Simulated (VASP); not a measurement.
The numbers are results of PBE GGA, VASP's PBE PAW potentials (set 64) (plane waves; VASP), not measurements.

A VASP calculation is set up with these files.

**INCAR**
```
ALGO  =  Normal
EDIFF  =  1E-6
EDIFFG  =  -0.02
ENCUT  =  520
GGA  =  PE
IBRION  =  2
ISIF  =  3
ISMEAR  =  0
LASPH  =  .TRUE.
LCHARG  =  .FALSE.
LMAXMIX  =  4
LREAL  =  Auto
LWAVE  =  .FALSE.
NELM  =  100
NSW  =  60
PREC  =  Accurate
SIGMA  =  0.05
SYSTEM  =  ZnAl2O4
```

File POSCAR:
```
ZnAl2O4
1.0
  0.0000000000   4.0898739411   4.0898739411
  4.0898739411   0.0000000000   4.0898739411
  4.0898739411   4.0898739411   0.0000000000
Al Zn O
4 2 8
Cart
  3.0674054558   5.1123424264   3.0674054558
  5.1123424264   3.0674054558   3.0674054558
  3.0674054558   3.0674054558   5.1123424264
  5.1123424264   5.1123424264   5.1123424264
  0.0000000000   0.0000000000   0.0000000000
  2.0449369705   2.0449369705   2.0449369705
  4.9929422527   3.1868056291   4.9929422527
  7.0378792236   5.2317426001   5.2317426001
  4.9929422527   4.9929422527   3.1868056291
  5.2317426001   7.0378792236   5.2317426001
  3.1868056291   3.1868056291   3.1868056291
  7.0378792236   7.0378792236   7.0378792236
  3.1868056291   4.9929422527   4.9929422527
  5.2317426001   5.2317426001   7.0378792236
```

**KPOINTS**
```
Automatic mesh
0
Gamma
4 4 4
0 0 0
```

POTCAR, in this order: Al Zn O (PBE.64 set). Program: vasp_std.

The run wrote:

OSZICAR:
```
       N       E                     dE             d eps       ncg     rms          rms(c)
DAV:   1     0.943369190232E+03    0.94337E+03   -0.40538E+04   800   0.193E+03
DAV:   2     0.210979885834E+02   -0.92227E+03   -0.88055E+03   936   0.497E+02
DAV:   3    -0.101464535070E+03   -0.12256E+03   -0.12068E+03   870   0.191E+02
DAV:   4    -0.106134232780E+03   -0.46697E+01   -0.46461E+01   952   0.399E+01
DAV:   5    -0.106227127474E+03   -0.92895E-01   -0.92734E-01   984   0.591E+00    0.224E+01
DAV:   6    -0.930834505067E+02    0.13144E+02   -0.48130E+01  1184   0.656E+01    0.103E+01
DAV:   7    -0.935739251885E+02   -0.49047E+00   -0.96668E+00   860   0.145E+01    0.718E+00
DAV:   8    -0.936013537230E+02   -0.27429E-01   -0.16290E+00  1142   0.198E+01    0.158E+00
DAV:   9    -0.935335842138E+02    0.67770E-01   -0.34069E-01  1224   0.171E+01    0.563E-01
DAV:  10    -0.935451300945E+02   -0.11546E-01   -0.16715E-01  1192   0.347E+00    0.473E-01
DAV:  11    -0.935431304004E+02    0.19997E-02   -0.40953E-02  1240   0.424E+00    0.109E-01
DAV:  12    -0.935434317610E+02   -0.30136E-03   -0.52669E-03  1144   0.857E-01    0.889E-02
DAV:  13    -0.935434447555E+02   -0.12994E-04   -0.87873E-04   952   0.177E-01    0.401E-02
DAV:  14    -0.935434273120E+02    0.17444E-04   -0.19963E-04  1240   0.380E-01    0.161E-02
DAV:  15    -0.935434296935E+02   -0.23816E-05   -0.57781E-05  1144   0.822E-02    0.867E-03
DAV:  16    -0.935434289129E+02    0.78067E-06   -0.36459E-06   808   0.296E-02
   1 F= -.93543429E+02 E0= -.93543429E+02  d E =-.935434E+02
       N       E                     dE             d eps       ncg     rms          rms(c)
DAV:   1    -0.935445954780E+02   -0.11658E-02   -0.44628E-01   804   0.408E+00    0.333E-01
DAV:   2    -0.935441605418E+02    0.43494E-03   -0.18073E-02  1096   0.111E+00    0.168E-01
DAV:   3    -0.935439651400E+02    0.19540E-03   -0.48599E-04   932   0.158E-01    0.873E-02
DAV:   4    -0.935439159718E+02    0.49168E-04   -0.21356E-04  1118   0.145E-01    0.206E-02
DAV:   5    -0.935439175149E+02   -0.15431E-05   -0.43838E-05   950   0.521E-02    0.834E-03
DAV:   6    -0.935439169879E+02    0.52706E-06   -0.10200E-06   546   0.228E-02
   2 F= -.93543917E+02 E0= -.93543917E+02  d E =-.488075E-03
       N       E                     dE             d eps       ncg     rms          rms(c)
DAV:   1    -0.935441061636E+02   -0.18865E-03   -0.42626E-02   804   0.127E+00    0.104E-01
DAV:   2    -0.935440593754E+02    0.46788E-04   -0.17193E-03  1088   0.342E-01    0.526E-02
DAV:   3    -0.935440403416E+02    0.19034E-04   -0.45812E-05   930   0.477E-02    0.272E-02
DAV:   4    -0.935440348296E+02    0.55120E-05   -0.18400E-05  1102   0.450E-02    0.650E-03
DAV:   5    -0.935440346091E+02    0.22042E-06   -0.38784E-06   760   0.155E-02
   3 F= -.93544035E+02 E0= -.93544035E+02  d E =-.605696E-03
```

File OUTCAR:
```
------------------------ aborting loop because EDIFF is reached ----------------------------------------
  FORCE on cell =-STRESS in cart. coord.  units (eV):
  Direction    XX          YY          ZZ          XY          YZ          ZX
  --------------------------------------------------------------------------------------
  Total       -0.0005550     -0.0005550     -0.0005550     -0.0000000      0.0000000      0.0000000
  in kB       -0.0065052     -0.0065052     -0.0065052     -0.0000000      0.0000000      0.0000000
  external PRESSURE =      -0.0065052 kB  Pullay stress =       0.0000000 kB
  volume of cell :      136.68
      direct lattice vectors                 reciprocal lattice vectors
     0.000000000  4.088464840  4.088464840    -0.122295292  0.122295292  0.122295292
     4.088464840  0.000000000  4.088464840     0.122295292 -0.122295292  0.122295292
     4.088464840  4.088464840  0.000000000     0.122295292  0.122295292 -0.122295292
 POSITION                                       TOTAL-FORCE (eV/Angst)
 -----------------------------------------------------------------------------------
      3.06635      5.11058      3.06635        -0.000000     -0.000000     -0.000000
      5.11058      3.06635      3.06635        -0.000000      0.000000     -0.000000
      3.06635      3.06635      5.11058        -0.000000     -0.000000     -0.000000
      5.11058      5.11058      5.11058        -0.000000      0.000000     -0.000000
      0.00000      0.00000      0.00000        -0.000000      0.000000     -0.000000
      2.04423      2.04423      2.04423        -0.000000     -0.000000     -0.000000
      4.99244      3.18449      4.99244         0.000154     -0.000154      0.000154
      7.03667      5.22872      5.22872         0.000154     -0.000154     -0.000154
      4.99244      4.99244      3.18449         0.000154      0.000154     -0.000154
      5.22872      7.03667      5.22872        -0.000154      0.000154     -0.000154
      3.18449      3.18449      3.18449        -0.000154     -0.000154     -0.000154
      7.03667      7.03667      7.03667         0.000154      0.000154      0.000154
      3.18449      4.99244      4.99244        -0.000154      0.000154      0.000154
      5.22872      5.22872      7.03667        -0.000154     -0.000154      0.000154
 -----------------------------------------------------------------------------------
    total drift:                               -0.000000     -0.000000     -0.000000
  FREE ENERGIE OF THE ION-ELECTRON SYSTEM (eV)
  ---------------------------------------------------
  free  energy   TOTEN  =       -93.5440346091 eV

  energy  without entropy=      -93.5440346091  energy(sigma->0) =      -93.54403461

 reached required accuracy - stopping structural energy minimisation
```
(Selected blocks of OUTCAR.)

**CONTCAR**
```
ZnAl2O4
   1.00000000000000
     0.0000000000000000    4.0884648402766093    4.0884648402766093
     4.0884648402766093    0.0000000000000000    4.0884648402766093
     4.0884648402766093    4.0884648402766093    0.0000000000000000
  Al              Zn              O
     4     2     8
Direct
     0.6250000000000000    0.1250000000000000    0.6250000000000000
     0.1250000000000000    0.6250000000000000    0.6250000000000000
     0.6250000000000000    0.6250000000000000    0.1250000000000000
     0.6250000000000000    0.6250000000000000    0.6250000000000000
     0.0000000000000000    0.0000000000000000    0.0000000000000000
     0.2500000000000000    0.2500000000000000    0.2500000000000000
     0.3894482396495444    0.8316552809513721    0.3894482396495444
     0.4183447190486280    0.8605517603504556    0.8605517603504556
     0.3894482396495444    0.3894482396495444    0.8316552809513721
     0.8605517603504556    0.4183447190486280    0.8605517603504556
     0.3894482396495444    0.3894482396495444    0.3894482396495444
     0.8605517603504556    0.8605517603504556    0.8605517603504556
     0.8316552809513721    0.3894482396495444    0.3894482396495444
     0.8605517603504556    0.8605517603504556    0.4183447190486280
```

The compound is ZnAl2O4 in the spinel structure. This run relaxes it. Symmetry was kept, so distortions that lower it aren't found. The start is the result of an earlier pass.
